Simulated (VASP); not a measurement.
Computed with PBEsol GGA, VASP's PBE PAW potentials (set 64) (plane waves; VASP).

Input for VASP

POSCAR:
```
ZnSe
1
    5.7347813845     0.0000000000     0.0000000000
    0.0000000000     4.0665565221     0.0000000000
    0.0000000000     0.0000000000     3.9230309978
Zn Se
2 2
Direct
  0.0000000000   1.0000000000   0.0000000000
  0.5000000000   0.5000000000   0.5000000000
  0.2500000000   1.0000000000   0.5000000000
  0.7500000000   0.5000000000   1.0000000000
```

INCAR:
```
ALGO = Normal
EDIFF = 1E-6
EDIFFG = -0.01
ENCUT = 500
GGA = PS
IBRION = 2
ISIF = 3
ISMEAR = 0
LASPH = T
LATTICE_CONSTRAINTS = .FALSE. .FALSE. .TRUE.
LCHARG = F
LMAXMIX = 4
LREAL = F
LWAVE = F
NELM = 100
NSW = 30
PREC = Accurate
SIGMA = 0.05
SYSTEM = ZnSe
```

### KPOINTS
```
Automatic mesh
0
Gamma
4 6 6
0 0 0
```

POTCAR, in this order: Zn Se (PBE.64 set). Program: vasp_std.

The resulting files:

**OUTCAR**
```
 ion  position               nearest neighbor table
   1  0.000  0.000  0.000-   3 2.43   3 2.43   4 2.49   4 2.49
   2  0.500  0.500  0.500-   4 2.43   4 2.43   3 2.49   3 2.49
   3  0.250  0.000  0.500-   1 2.43   1 2.43   2 2.49   2 2.49
   4  0.750  0.500  0.000-   2 2.43   2 2.43   1 2.49   1 2.49
  LATTYP: Found a simple orthorhombic cell.
 ALAT       =     3.9230309978
 B/A-ratio  =     1.0365853659
 C/A-ratio  =     1.4618241323
 Subroutine PRICEL returns following result:
  LATTYP: Found a body centered orthorhombic cell.
 ALAT       =     3.9230309978
 B/A-ratio  =     1.0365853659
 C/A-ratio  =     1.4618241323
 Subroutine GETGRP returns: Found  4 space group operations
The static configuration has the point symmetry C_2v.
The dynamic configuration has the point symmetry C_2v.
 Subroutine INISYM returns: Found  4 space group operations
 Subroutine IBZKPT returns following result:
 Found     48 irreducible k-points:

 Following reciprocal coordinates:
            Coordinates               Weight
  0.000000  0.000000  0.000000      1.000000
  0.250000  0.000000  0.000000      2.000000
  0.500000  0.000000  0.000000      1.000000
  0.000000  0.166667  0.000000      2.000000
  0.250000  0.166667  0.000000      4.000000
  0.500000  0.166667  0.000000      2.000000
  0.000000  0.333333  0.000000      2.000000
  0.250000  0.333333  0.000000      4.000000
  0.500000  0.333333  0.000000      2.000000
  0.000000  0.500000  0.000000      1.000000
  0.250000  0.500000  0.000000      2.000000
  0.500000  0.500000  0.000000      1.000000
  0.000000  0.000000  0.166667      2.000000
  0.250000  0.000000  0.166667      4.000000
  0.500000  0.000000  0.166667      2.000000
  0.000000  0.166667  0.166667      4.000000
  0.250000  0.166667  0.166667      8.000000
  0.500000  0.166667  0.166667      4.000000
  0.000000  0.333333  0.166667      4.000000
  0.250000  0.333333  0.166667      8.000000
  0.500000  0.333333  0.166667      4.000000
  0.000000  0.500000  0.166667      2.000000
  0.250000  0.500000  0.166667      4.000000
  0.500000  0.500000  0.166667      2.000000
  0.000000  0.000000  0.333333      2.000000
  0.250000  0.000000  0.333333      4.000000
  0.500000  0.000000  0.333333      2.000000
  0.000000  0.166667  0.333333      4.000000
  0.250000  0.166667  0.333333      8.000000
  0.500000  0.166667  0.333333      4.000000
  0.000000  0.333333  0.333333      4.000000
  0.250000  0.333333  0.333333      8.000000
  0.500000  0.333333  0.333333      4.000000
  0.000000  0.500000  0.333333      2.000000
  0.250000  0.500000  0.333333      4.000000
  0.500000  0.500000  0.333333      2.000000
  0.000000  0.000000  0.500000      1.000000
  0.250000  0.000000  0.500000      2.000000
  0.500000  0.000000  0.500000      1.000000
  0.000000  0.166667  0.500000      2.000000
   k-points           NKPTS =     48   k-points in BZ     NKDIM =     48   number of bands    NBANDS=     22
   number of dos      NEDOS =    301   number of ions     NIONS =      4
   total plane-waves  NPLWV =  37800
   dimension x,y,z NGX =    42 NGY =   30 NGZ =   30
   dimension x,y,z NGXF=    84 NGYF=   60 NGZF=   60
   ions per type =               2   2
   PREC   = accura    normal or accurate (medium, high low for compatibility)
   ISTART =      0    job   : 0-new  1-cont  2-samecut
   ICHARG =      2    charge: 1-file 2-atom 10-const
   ISPIN  =      1    spin polarized calculation?
   LNONCOLLINEAR =      F non collinear calculations
   LSORBIT =      F    spin-orbit coupling
...
```

OSZICAR:
```
       N       E                     dE             d eps       ncg     rms          rms(c)
DAV:   1     0.220313090726E+03    0.22031E+03   -0.17042E+04  2112   0.182E+03
DAV:   2     0.534216906049E+01   -0.21497E+03   -0.20978E+03  2238   0.356E+02
DAV:   3    -0.137729913271E+02   -0.19115E+02   -0.19045E+02  2496   0.109E+02
DAV:   4    -0.141241345116E+02   -0.35114E+00   -0.35086E+00  2412   0.150E+01
DAV:   5    -0.141269607131E+02   -0.28262E-02   -0.28261E-02  2496   0.130E+00    0.685E+00
DAV:   6    -0.135248168496E+02    0.60214E+00   -0.17650E+00  2722   0.392E+01    0.526E+00
DAV:   7    -0.135198425610E+02    0.49743E-02   -0.10077E+00  2244   0.637E+00    0.215E+00
DAV:   8    -0.135147732481E+02    0.50693E-02   -0.28278E-02  2736   0.269E+00    0.686E-01
DAV:   9    -0.135139972593E+02    0.77599E-03   -0.71337E-03  2504   0.169E+00    0.108E-01
DAV:  10    -0.135140310285E+02   -0.33769E-04   -0.62734E-04  2414   0.351E-01    0.628E-02
DAV:  11    -0.135141018011E+02   -0.70773E-04   -0.20159E-04  2536   0.145E-01    0.142E-02
DAV:  12    -0.135140987066E+02    0.30945E-05   -0.70272E-05  2904   0.157E-01    0.485E-03
DAV:  13    -0.135140997125E+02   -0.10059E-05   -0.73474E-06  2280   0.292E-02    0.285E-03
DAV:  14    -0.135140994697E+02    0.24275E-06   -0.88674E-07  1518   0.128E-02
   1 F= -.13514099E+02 E0= -.13514099E+02  d E =-.135141E+02
       N       E                     dE             d eps       ncg     rms          rms(c)
DAV:   1    -0.135474162672E+02   -0.33317E-01   -0.16518E+00  2394   0.134E+01    0.131E+00
DAV:   2    -0.135265104378E+02    0.20906E-01   -0.15886E-01  2454   0.704E+00    0.559E-01
DAV:   3    -0.135215270352E+02    0.49834E-02   -0.71695E-03  2276   0.836E-01    0.276E-01
DAV:   4    -0.135200586527E+02    0.14684E-02   -0.23733E-03  2282   0.472E-01    0.581E-02
DAV:   5    -0.135200572681E+02    0.13847E-05   -0.67286E-04  2388   0.309E-01    0.228E-02
DAV:   6    -0.135200622929E+02   -0.50249E-05   -0.78043E-05  2322   0.112E-01    0.127E-02
DAV:   7    -0.135200624343E+02   -0.14135E-06   -0.75722E-06  2178   0.645E-02
   2 F= -.13520062E+02 E0= -.13520062E+02  d E =-.596296E-02
       N       E                     dE             d eps       ncg     rms          rms(c)
DAV:   1    -0.135200624173E+02   -0.12435E-06   -0.20159E-06  1198   0.203E-02    0.115E-03
DAV:   2    -0.135200624435E+02   -0.26174E-07   -0.27145E-07  1092   0.493E-03
   3 F= -.13520062E+02 E0= -.13520062E+02  d E =-.596297E-02
       N       E                     dE             d eps       ncg     rms          rms(c)
DAV:   1    -0.135217445728E+02   -0.16822E-02   -0.79347E-02  2406   0.274E+00    0.260E-01
DAV:   2    -0.135207915874E+02    0.95299E-03   -0.60064E-03  2480   0.143E+00    0.111E-01
DAV:   3    -0.135206012644E+02    0.19032E-03   -0.32521E-04  2276   0.170E-01    0.538E-02
DAV:   4    -0.135205487561E+02    0.52508E-04   -0.74489E-05  2310   0.819E-02    0.136E-02
DAV:   5    -0.135205478083E+02    0.94787E-06   -0.20333E-05  2542   0.677E-02    0.418E-03
DAV:   6    -0.135205480354E+02   -0.22716E-06   -0.52595E-06  1892   0.319E-02
   4 F= -.13520548E+02 E0= -.13520548E+02  d E =-.485592E-03
       N       E                     dE             d eps       ncg     rms          rms(c)
DAV:   1    -0.135237110449E+02   -0.31632E-02   -0.19164E-01  2406   0.425E+00    0.404E-01
DAV:   2    -0.135214126442E+02    0.22984E-02   -0.14541E-02  2472   0.224E+00    0.173E-01
DAV:   3    -0.135209527227E+02    0.45992E-03   -0.79098E-04  2268   0.267E-01    0.836E-02
DAV:   4    -0.135208248487E+02    0.12787E-03   -0.18146E-04  2304   0.128E-01    0.212E-02
DAV:   5    -0.135208226445E+02    0.22042E-05   -0.49408E-05  2536   0.107E-01    0.665E-03
DAV:   6    -0.135208232499E+02   -0.60540E-06   -0.13127E-05  2120   0.504E-02    0.369E-03
DAV:   7    -0.135208231184E+02    0.13149E-06   -0.11730E-06  1092   0.161E-02
   5 F= -.13520823E+02 E0= -.13520823E+02  d E =-.760675E-03
       N       E                     dE             d eps       ncg     rms          rms(c)
DAV:   1    -0.135208794903E+02   -0.56240E-04   -0.38817E-03  2400   0.602E-01    0.576E-02
DAV:   2    -0.135208322665E+02    0.47224E-04   -0.28951E-04  2466   0.314E-01    0.247E-02
DAV:   3    -0.135208224053E+02    0.98612E-05   -0.16057E-05  2268   0.375E-02    0.119E-02
DAV:   4    -0.135208195689E+02    0.28364E-05   -0.36059E-06  2204   0.180E-02    0.305E-03
DAV:   5    -0.135208195194E+02    0.49542E-07   -0.81348E-07  1068   0.144E-02
   6 F= -.13520820E+02 E0= -.13520820E+02  d E =-.757076E-03
```

**OUTCAR**
```
------------------------ aborting loop because EDIFF is reached ----------------------------------------
  FORCE on cell =-STRESS in cart. coord.  units (eV):
  Direction    XX          YY          ZZ          XY          YZ          ZX
  --------------------------------------------------------------------------------------
  Total       -1.0521041     -1.4630415      0.0000323      0.0000000      0.0000000      0.0000000
  in kB      -18.3486753    -25.5154144      0.0005639      0.0000000      0.0000000      0.0000000
  external PRESSURE =     -14.6211752 kB  Pullay stress =       0.0000000 kB
  volume of cell :       91.87
      direct lattice vectors                 reciprocal lattice vectors
     5.734781384  0.000000000  0.000000000     0.174374563  0.000000000  0.000000000
     0.000000000  4.066556522  0.000000000     0.000000000  0.245908300  0.000000000
     0.000000000  0.000000000  3.939316908     0.000000000  0.000000000  0.253851118
  FREE ENERGIE OF THE ION-ELECTRON SYSTEM (eV)
  ---------------------------------------------------
  free  energy   TOTEN  =       -13.5208195194 eV

  energy  without entropy=      -13.5208195194  energy(sigma->0) =      -13.52081952

 reached required accuracy - stopping structural energy minimisation
```
(Selected blocks of OUTCAR.)

File CONTCAR:
```
ZnSe
   1.00000000000000
     5.7347813844999997    0.0000000000000000    0.0000000000000000
     0.0000000000000000    4.0665565221000000    0.0000000000000000
     0.0000000000000000    0.0000000000000000    3.9393169075496943
  Zn              Se
     2     2
Direct
     0.9975380830635461    0.0000000000000000    0.0000000000000000
     0.4975380830635460    0.5000000000000000    0.5000000000000000
     0.2524619169364540    0.0000000000000000    0.5000000000000000
     0.7524619169364539    0.5000000000000000    0.0000000000000000
```

The compound is ZnSe in the zinc blende structure. This cell is a film held at an in-plane strain of +2 % and +2 %. Symmetry was kept, so distortions that lower it aren't found.
